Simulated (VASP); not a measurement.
# YIn (F-43m) in VASP: further runs, part 2 of 2

VASP 6.6.1.

## 4. Single point, r2SCAN

This run uses another cell than the first one, of 33.41 Å³/atom.

POSCAR

```
YIn
1.0
    0.0000000000      3.2208356237      3.2208356237
    3.2208356237      0.0000000000      3.2208356237
    3.2208356237      3.2208356237      0.0000000000
Y In
1 1
Direct
    0.0000000000      0.0000000000      0.0000000000
    0.2500000000      0.2500000000      0.2500000000
```

INCAR.step1

```
SYSTEM = YIn
PREC = Accurate
ENCUT = 550
ISMEAR = -1
SIGMA = 0.1
LREAL = .FALSE.
LASPH = .TRUE.
NELM = 120
NBANDS = 19
GGA = PE
ALGO = Normal
EDIFF = 1E-5
LWAVE = .TRUE.
LCHARG = .FALSE.
GGA_COMPAT = .FALSE.
```

INCAR.step2

```
SYSTEM = YIn
PREC = Accurate
ENCUT = 550
EDIFF = 1E-6
ISMEAR = -1
SIGMA = 0.1
LREAL = .FALSE.
LASPH = .TRUE.
NELM = 120
ALGO = Normal
ISIF = 2
LWAVE = .FALSE.
LCHARG = .FALSE.
METAGGA = R2SCAN
LMIXTAU = .TRUE.
NBANDS = 19
ISTART = 1
GGA_COMPAT = .FALSE.
```

KPOINTS

```
regular mesh
0
G
  6 6 6
  0 0 0
```

The run is started by

```console
cat potpaw_PBE.64/Y_sv/POTCAR potpaw_PBE.64/In_d/POTCAR > POTCAR
cp INCAR.step1 INCAR
mpirun -np 1 vasp_std > vasp.out
cp INCAR.step2 INCAR
mpirun -np 1 vasp_std > vasp.out
```

Wall time 46 s (1 thread of Intel Xeon 6975P-C (Granite Rapids), shared host); peak memory 0.23 GiB.

Results (log left out):

- Free energy: -41.2376 eV
- Pressure: 10.2 GPa
- Band gap on the k mesh: zero (bands 12 and 13 overlap by 1.02 eV)

Levels at points of the mesh, in eV from the Fermi level:
```
           k point  band 8  band 9  band 10  band 11  band 12  band 13  band 14  band 15  band 16  band 17
(0.00, 0.00, 0.00)  -14.93  -14.93    -7.08    -0.34    -0.34    -0.34     2.62     2.62     5.09     7.60
(0.50, 0.00, 0.00)  -14.93  -14.93    -5.60    -2.00     0.00     0.00     2.99     2.99     3.05     5.40
(0.50, 0.50, 0.00)  -14.94  -14.92    -5.03    -2.27     0.67     1.00     1.00     3.14     3.24     3.50
```

Caveat: the cell stands under pressure; the PAW data sets were made with another functional, which shifts forces and pressure a little; spin-orbit coupling is left out, which moves the levels of the heavy elements.

## 5. Single point, r2SCAN

This run uses another cell than the first one, of 42.45 Å³/atom.

POSCAR

```
YIn
1.0
    0.0000000000      3.4883328556      3.4883328556
    3.4883328556      0.0000000000      3.4883328556
    3.4883328556      3.4883328556      0.0000000000
Y In
1 1
Direct
    0.0000000000      0.0000000000      0.0000000000
    0.2500000000      0.2500000000      0.2500000000
```

INCAR.step1

```
SYSTEM = YIn
ALGO     = Normal         ! electronic algorithm
EDIFF    = 1E-5           ! SCF threshold, eV
ENCUT    = 550            ! plane-wave cutoff, eV
GGA      = PE             ! functional
GGA_COMPAT= .FALSE.      
ISMEAR   = -1             ! smearing method
LASPH    = .TRUE.         ! aspherical terms in the spheres
LCHARG   = .FALSE.        ! write CHGCAR
LREAL    = .FALSE.        ! projectors in reciprocal space
LWAVE    = .TRUE.         ! write WAVECAR
NBANDS   = 19             ! bands
NELM     = 120            ! most SCF steps
PREC     = Accurate       ! precision mode
SIGMA    = 0.1            ! smearing width, eV
```

INCAR.step2

```
SYSTEM = YIn
ALGO     = Normal         ! electronic algorithm
EDIFF    = 1E-6           ! SCF threshold, eV
ENCUT    = 550            ! plane-wave cutoff, eV
GGA_COMPAT= .FALSE.      
ISIF     = 2              ! what is computed and relaxed
ISMEAR   = -1             ! smearing method
ISTART   = 1            
LASPH    = .TRUE.         ! aspherical terms in the spheres
LCHARG   = .FALSE.        ! write CHGCAR
LMIXTAU  = .TRUE.       
LREAL    = .FALSE.        ! projectors in reciprocal space
LWAVE    = .FALSE.        ! write WAVECAR
METAGGA  = R2SCAN         ! meta-GGA
NBANDS   = 19             ! bands
NELM     = 120            ! most SCF steps
PREC     = Accurate       ! precision mode
SIGMA    = 0.1            ! smearing width, eV
```

KPOINTS

```
k-points
0
G
  6 6 6
  0 0 0
```

Potentials or basis: VASP PAW PBE potentials, release 64 (Y_sv, In_d).

The run is started by

```console
cat potpaw_PBE.64/Y_sv/POTCAR potpaw_PBE.64/In_d/POTCAR > POTCAR
cp INCAR.step1 INCAR
mpirun -np 1 vasp_std > vasp.out
cp INCAR.step2 INCAR
mpirun -np 1 vasp_std > vasp.out
```

OUTCAR:

```text
SYSTEM = YIn
   EDIFF = 1E-6
   ENCUT = 550
   ISIF = 2
   ISMEAR = -1
   ISTART = 1
   LASPH = .TRUE.
   LREAL = .FALSE.
   METAGGA = R2SCAN
   NELM = 120
   PREC = Accurate

 ion  position               nearest neighbor table
   1  0.000  0.000  0.000-   2 3.02   2 3.02   2 3.02   2 3.02
   2  0.250  0.250  0.250-   1 3.02   1 3.02   1 3.02   1 3.02

  LATTYP: Found a face centered cubic cell.
 ALAT       =     6.9766657112

  Lattice vectors:

 A1 = (   0.0000000000,   3.4883328556,   3.4883328556)
 A2 = (   3.4883328556,   0.0000000000,   3.4883328556)
 A3 = (   3.4883328556,   3.4883328556,   0.0000000000)

Analysis of symmetry for initial positions (statically):
=====================================================================
 Subroutine PRICEL returns:
 Original cell was already a primitive cell.

 Routine SETGRP: Setting up the symmetry group for a
 face centered cubic supercell.

 Subroutine GETGRP returns: Found 24 space group operations
 (whereof 24 operations were pure point group operations)
 out of a pool of 48 trial point group operations.

The static configuration has the point symmetry T_d .

Analysis of symmetry for dynamics (positions and initial velocities):
=====================================================================
 Subroutine PRICEL returns:
 Original cell was already a primitive cell.

 Routine SETGRP: Setting up the symmetry group for a
 face centered cubic supercell.

 Subroutine GETGRP returns: Found 24 space group operations
 (whereof 24 operations were pure point group operations)
 out of a pool of 48 trial point group operations.

The dynamic configuration has the point symmetry T_d .

 Subroutine INISYM returns: Found 24 space group operations
 (whereof 24 operations are pure point group operations),
 and found     1 'primitive' translations

[... 100 lines left out ...]
   ISMEAR =    -1;   SIGMA  =   0.10  broadening in eV -4-tet -1-fermi 0-gaus
   EFERMI_NEDOS =   21; number of points for ismear=-14 and -15
   IALGO  =     38    algorithm
   IMIX   =      4    mixing-type and parameters
     AMIX     =   0.40;   BMIX     =  1.00
     AMIX_MAG =   1.60;   BMIX_MAG =  1.00
  volume/ion in A,a.u.               =      42.45       286.45
  Fermi-wavevector in a.u.,A,eV,Ry     =   1.074445  2.030406 15.706988  1.154431
  Thomas-Fermi vector in A             =   2.210273
   LORBIT       =      0    0 simple, 1 ext, 2 COOP (PROOUT), +10 PAW based schemes
   METAGGA = R2SCAN    functional components
   LHFCALC =     F    Hartree Fock is set to
   AEXX    =    0.0000 exact exchange contribution
   IVDW    =     0    specifies the selected vdW correction
   LEPSILON=     F    determine dielectric tensor
   LRPA    =     F    only Hartree local field effects (RPA)
 non-spin polarized calculation
  energy-cutoff  :      550.00
  volume of cell :       84.90
 maximum number of plane-waves:      2511
 NGX is ok and might be reduce to    40
   NGX = 19   NGY = 19   NGZ = 19

 number of electron      24.0000002 magnetization

 Free energy of the ion-electron system (eV)
  ---------------------------------------------------
  ext. energy  EPLUGINS =         0.00000000
  ---------------------------------------------------
  free energy    TOTEN  =       -41.70659498 eV

  energy without entropy =      -41.56986996  energy(sigma->0) =      -41.63823247

 E-fermi :   2.2165     XC(G=0):  -8.5520

 val. band max:        2.1778948922   @ k =   0.5000   0.3333   0.0000
 cond. band min:       2.2259976981   @ k =   0.3333   0.0000   0.0000
 fundamental gap:      0.0481028059
 Fermi energy:         2.2164709181

 k-point     1 :       0.0000    0.0000    0.0000
  band No.  band energies     occupation
      1     -42.7494      2.00000
      2     -22.0623      2.00000
      3     -22.0623      2.00000
      4     -22.0623      2.00000
      5     -12.4108      2.00000
      6     -12.4108      2.00000
[... 329 lines left out ...]
      6     -12.4234      2.00000
[... 11 lines left out ...]
     18       6.0103      0.00000
     19       9.6894      0.00000

------------------------ aborting loop because EDIFF is reached ----------------------------------------

  FORCE on cell =-STRESS in cart. coord.  units (eV):
  Direction    XX          YY          ZZ          XY          YZ          ZX
  --------------------------------------------------------------------------------------
  -------------------------------------------------------------------------------------
  Total       -0.0009397     -0.0009397     -0.0009397      0.0000000     -0.0000000     -0.0000000
  in kB       -0.0177352     -0.0177352     -0.0177352      0.0000000     -0.0000000     -0.0000000
  external PRESSURE =      -0.0177352 kB  Pullay stress =       0.0000000 kB

 VOLUME and BASIS-vectors are now :
 -----------------------------------------------------------------------------
  energy-cutoff  :      550.00
  volume of cell :       84.90
      direct lattice vectors                 reciprocal lattice vectors
     0.000000000  3.488332856  3.488332856    -0.143334946  0.143334946  0.143334946
     3.488332856  0.000000000  3.488332856     0.143334946 -0.143334946  0.143334946
     3.488332856  3.488332856  0.000000000     0.143334946  0.143334946 -0.143334946

 POSITION                                       TOTAL-FORCE (eV/Angst)
 -----------------------------------------------------------------------------------
      0.00000      0.00000      0.00000         0.000000      0.000000     -0.000000
      1.74417      1.74417      1.74417        -0.000000     -0.000000      0.000000
 -----------------------------------------------------------------------------------
    total drift:                               -0.000000     -0.000000      0.000000

  FREE ENERGIE OF THE ION-ELECTRON SYSTEM (eV)
  ---------------------------------------------------
  free  energy   TOTEN  =       -41.7065949848 eV

  energy  without entropy=      -41.5698699609  energy(sigma->0) =      -41.63823247
```

OUTCAR.step1:

```text
SYSTEM = YIn
   EDIFF = 1E-5
   ENCUT = 550
   GGA = PE
   ISMEAR = -1
   LASPH = .TRUE.
   LREAL = .FALSE.
[... 561 lines left out ...]
      0.00000      0.00000      0.00000        -0.000000     -0.000000     -0.000000
      1.74417      1.74417      1.74417         0.000000      0.000000      0.000000
 -----------------------------------------------------------------------------------
    total drift:                                0.000000      0.000000      0.000000

  FREE ENERGIE OF THE ION-ELECTRON SYSTEM (eV)
  ---------------------------------------------------
  free  energy   TOTEN  =        -7.7469176632 eV

  energy  without entropy=       -7.6090868695  energy(sigma->0) =       -7.67800227
```

OSZICAR.step1:

```text
N       E                     dE             d eps       ncg     rms          rms(c)
DAV:   1     0.166403021798E+03    0.16640E+03   -0.12091E+04   608   0.138E+03
DAV:   2     0.406328998630E+01   -0.16234E+03   -0.15836E+03   622   0.332E+02
DAV:   3    -0.754755761410E+01   -0.11611E+02   -0.11404E+02   831   0.872E+01
DAV:   4    -0.823240814541E+01   -0.68485E+00   -0.67997E+00   952   0.175E+01
DAV:   5    -0.824482657892E+01   -0.12418E-01   -0.12411E-01   800   0.216E+00    0.178E+01
DAV:   6    -0.778521535984E+01    0.45961E+00   -0.69412E-01   777   0.402E+00    0.114E+01
DAV:   7    -0.775798837579E+01    0.27227E-01   -0.60423E-01   747   0.480E+00    0.210E+00
DAV:   8    -0.774921275174E+01    0.87756E-02   -0.16773E-01   694   0.205E+00    0.569E-01
DAV:   9    -0.774731625709E+01    0.18965E-02   -0.83727E-03   766   0.668E-01    0.287E-01
DAV:  10    -0.774691866817E+01    0.39759E-03   -0.20161E-03   867   0.350E-01    0.273E-01
DAV:  11    -0.774693245353E+01   -0.13785E-04   -0.52238E-04   907   0.182E-01    0.440E-02
DAV:  12    -0.774691673492E+01    0.15719E-04   -0.78536E-05   656   0.556E-02    0.170E-02
DAV:  13    -0.774691766324E+01   -0.92832E-06   -0.58235E-06   463   0.177E-02
   1 F= -.77469177E+01 E0= -.76780023E+01  d E =-.137831E+00
```

Run time: 73 s. Hardware: 1 thread of Intel Xeon 6975P-C (Granite Rapids), shared host; peak memory 0.28 GiB.

Results:

```yaml
Free_energy: -41.7066 eV
Pressure: 0.0 GPa
Band_gap_on_the_k_mesh: zero (bands 12 and 13 overlap by 0.85 eV)
```

Caveat: the PAW data sets were made with another functional, which shifts forces and pressure a little; spin-orbit coupling is left out, which moves the levels of the heavy elements.

## 6. Relaxation of cell and atoms, r2SCAN

This run uses another cell than the first one, of 32.16 Å³/atom.

POSCAR

```
YIn
1.0
    0.0000000000      3.1800000000      3.1800000000
    3.1800000000      0.0000000000      3.1800000000
    3.1800000000      3.1800000000      0.0000000000
Y In
1 1
Direct
    0.0000000000      0.0000000000      0.0000000000
    0.2500000000      0.2500000000      0.2500000000
```

INCAR.step1

```
ALGO = Normal
EDIFF = 1E-5
EDIFFG = -0.005
ENCUT = 550
GGA = PE
GGA_COMPAT = F
IBRION = 2
ISIF = 3
ISMEAR = -1
LASPH = T
LCHARG = F
LREAL = F
LWAVE = T
NELM = 120
NELMIN = 4
NSW = 100
PREC = Accurate
SIGMA = 0.1
```

INCAR.step2

```
ALGO = Normal
EDIFF = 1E-7
EDIFFG = -0.03
ENCUT = 550
GGA_COMPAT = F
IBRION = 2
ISIF = 3
ISMEAR = -1
ISTART = 1
LASPH = T
LCHARG = F
LMIXTAU = T
LREAL = F
LWAVE = F
METAGGA = R2SCAN
NELM = 120
NELMIN = 4
NSW = 80
PREC = Accurate
SIGMA = 0.1
```

KPOINTS

```
k-points
0
Gamma
  6 6 6
```

Potentials or basis: VASP PAW PBE potentials, release 64 (Y_sv, In_d).

The run is started by

```console
cat potpaw_PBE.64/Y_sv/POTCAR potpaw_PBE.64/In_d/POTCAR > POTCAR
cp INCAR.step1 INCAR
mpirun -np 1 vasp_std > vasp.out
cp INCAR.step2 INCAR
mpirun -np 1 vasp_std > vasp.out
```

OUTCAR:

```text
EDIFF = 1E-7
   EDIFFG = -0.03
   ENCUT = 550
   IBRION = 2
   ISIF = 3
   ISMEAR = -1
   ISTART = 1
   LASPH = T
   LREAL = F
   METAGGA = R2SCAN
   NELM = 120
   NELMIN = 4
   NSW = 80
   PREC = Accurate

 ion  position               nearest neighbor table
   1  0.000  0.000  0.000-   2 2.75   2 2.75   2 2.75   2 2.75
   2  0.250  0.250  0.250-   1 2.75   1 2.75   1 2.75   1 2.75

  LATTYP: Found a face centered cubic cell.
 ALAT       =     6.3600000000

  Lattice vectors:

 A1 = (   0.0000000000,   3.1800000000,   3.1800000000)
 A2 = (   3.1800000000,   0.0000000000,   3.1800000000)
 A3 = (   3.1800000000,   3.1800000000,   0.0000000000)

Analysis of symmetry for initial positions (statically):
=====================================================================
 Subroutine PRICEL returns:
 Original cell was already a primitive cell.

 Routine SETGRP: Setting up the symmetry group for a
[... 166 lines left out ...]
 fundamental gap:      0.0373868071
 Fermi energy:         3.8964521740

 k-point     1 :       0.0000    0.0000    0.0000
  band No.  band energies     occupation
      1     -40.3326      2.00000
      2     -19.7779      2.00000
      3     -19.7779      2.00000
      4     -19.7779      2.00000
      5     -11.1201      2.00000
      6     -11.1201      2.00000
[... 400 lines left out ...]
--------------------------------------- Ionic step        4  -------------------------------------------

 number of electron      24.0000011 magnetization

 Free energy of the ion-electron system (eV)
  ---------------------------------------------------
  ext. energy  EPLUGINS =         0.00000000
  ---------------------------------------------------
  free energy    TOTEN  =       -41.70189513 eV

  energy without entropy =      -41.56505812  energy(sigma->0) =      -41.63347663

 E-fermi :   2.2111     XC(G=0):  -8.5480

 val. band max:        2.1723011306   @ k =   0.5000   0.3333   0.0000
 cond. band min:       2.2207395409   @ k =   0.3333   0.0000   0.0000
 fundamental gap:      0.0484384103
 Fermi energy:         2.2111015326

 k-point     1 :       0.0000    0.0000    0.0000
  band No.  band energies     occupation
      1     -42.7572      2.00000
      2     -22.0697      2.00000
      3     -22.0697      2.00000
      4     -22.0697      2.00000
      5     -12.4157      2.00000
      6     -12.4157      2.00000
[... 322 lines left out ...]
  FREE ENERGIE OF THE ION-ELECTRON SYSTEM (eV)
  ---------------------------------------------------
  free  energy   TOTEN  =       -41.7018951331 eV

  energy  without entropy=      -41.5650581201  energy(sigma->0) =      -41.63347663

 reached required accuracy - stopping structural energy minimisation
```

OSZICAR.step1:

```text
N       E                     dE             d eps       ncg     rms          rms(c)
DAV:   1     0.168317772290E+03    0.16832E+03   -0.13042E+04   512   0.179E+03
DAV:   2     0.374477521820E+01   -0.16457E+03   -0.16264E+03   544   0.379E+02
DAV:   3    -0.694251670909E+01   -0.10687E+02   -0.10554E+02   696   0.928E+01
[... 38 lines left out ...]
DAV:   3    -0.774461052090E+01    0.15584E-02   -0.57682E-03   816   0.726E-01    0.123E-01
DAV:   4    -0.774464693747E+01   -0.36417E-04   -0.52293E-04   872   0.113E-01    0.820E-02
DAV:   5    -0.774469296871E+01   -0.46031E-04   -0.12002E-04   888   0.465E-02    0.498E-02
DAV:   6    -0.774470476733E+01   -0.11799E-04   -0.14009E-05   496   0.247E-02    0.281E-02
DAV:   7    -0.774470962766E+01   -0.48603E-05   -0.25793E-05   624   0.258E-02
   4 F= -.77447096E+01 E0= -.76752066E+01  d E =-.662308E+00
```

Wall time 4.4 min (1 thread of Intel Xeon 6975P-C (Granite Rapids), shared host); peak memory 0.25 GiB.

What came out:

| Item | Value |
| --- | --- |
| Free energy | -41.7019 eV |
| Relaxed volume | 42.49 Å³/atom |
| Relaxed cell | a = 4.935 Å, b = 4.935 Å, c = 4.935 Å, α = 60.00°, β = 60.00°, γ = 60.00° |
| Space group after relaxing (to 0.1 Å) | F-43m (No. 216) |
| Energy gained by relaxing | 320.8 meV/atom |
| Ionic steps | 4 |
| Pressure after relaxing | 0.0 GPa |
| Band gap on the k mesh | zero (bands 12 and 13 overlap by 0.85 eV) |

Step by step:
| step | energy change (eV) | largest force (eV/Å) | pressure (GPa) | volume (Å³) |
| --- | --- | --- | --- | --- |
| 1 | 0.0000 | 0.0000 | 12.57 | 64.31 |
| 2 | -0.6123 | 0.0000 | -1.52 | 90.77 |
| 3 | -0.6413 | 0.0000 | 0.14 | 84.49 |
| 4 | -0.6415 | 0.0000 | -0.01 | 84.98 |

Final structure:
```cif
data_structure
_symmetry_space_group_name_H-M 'P 1'
_symmetry_Int_Tables_number 1
_cell_length_a 4.9349
_cell_length_b 4.9349
_cell_length_c 4.9349
_cell_angle_alpha 60.000
_cell_angle_beta 60.000
_cell_angle_gamma 60.000
_cell_volume 84.98
loop_
_atom_site_label
_atom_site_type_symbol
_atom_site_fract_x
_atom_site_fract_y
_atom_site_fract_z
_atom_site_occupancy
Y1 Y 0.00000 0.00000 0.00000 1
In1 In 0.25000 0.25000 0.25000 1
```

Levels at points of the mesh, in eV from the Fermi level:
| k point | band 10 | band 11 | band 12 | band 13 | band 14 | band 15 |
| --- | --- | --- | --- | --- | --- | --- |
| (0.00, 0.00, 0.00) | -6.41 | -0.23 | -0.23 | -0.23 | 2.20 | 2.20 |
| (0.50, 0.00, 0.00) | -5.33 | -1.73 | 0.04 | 0.04 | 2.35 | 2.46 |
| (0.50, 0.50, 0.00) | -4.93 | -1.85 | 0.62 | 0.62 | 0.79 | 2.34 |

Caveat: the volume moved by over 15 % at a fixed basis, so the end points are rough; the PAW data sets were made with another functional, which shifts forces and pressure a little; spin-orbit coupling is left out, which moves the levels of the heavy elements.

## 7. Overview

| task | cell | gap on the mesh (eV) | pressure (GPa) |
| --- | --- | --- | --- |
| single point | a = 4.228 Å, angles 60.0°, 2 atoms | none | 30.2 |
| single point | a = 4.361 Å, angles 60.0°, 2 atoms | none | 20.1 |
| single point | a = 4.555 Å, angles 60.0°, 2 atoms | none | 10.2 |
| single point | a = 4.933 Å, angles 60.0°, 2 atoms | none | 0.0 |
| relaxation of cell and atoms | relaxed from a = 4.497 Å, angles 60.0°, 2 atoms | none | 0.0 |

Alike in all rows: level r2SCAN; potentials or basis VASP PAW PBE potentials, release 64 (Y_sv, In_d); no spin polarisation; k mesh 6 × 6 × 6; cutoff (eV) 550; smearing fermi-dirac 0.1 eV.

Caveats: the PAW data sets were made with another functional, which shifts forces and pressure a little; spin-orbit coupling is left out, which moves the levels of the heavy elements; the cell stands under pressure (at least some runs); the volume moved by over 15 % at a fixed basis, so the end points are rough (at least some runs).

Absolute energies hang on the potentials; compare differences alone.

The gap in the log of VASP goes by the Fermi energy; the results here count the filled bands.